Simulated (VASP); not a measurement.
All values below come from r2SCAN meta-GGA, VASP's PBE PAW potentials (set 64) (plane waves; VASP 6.6.1). Each cell was relaxed at this level, without spin-orbit coupling.

**Question.** Which of these comes out without a gap?
A. YN, Fm-3m (225)
B. RuSi, P2_13 (198)
C. PdIn, Pm-3m (221)
D. KF, Fm-3m (225)

**Answer.** C, PdIn, Pm-3m (221). The others have gaps of 6.91 eV (KF, Fm-3m (225)), 0.31 eV (RuSi, P2_13 (198)), 0.60 eV (YN, Fm-3m (225)).
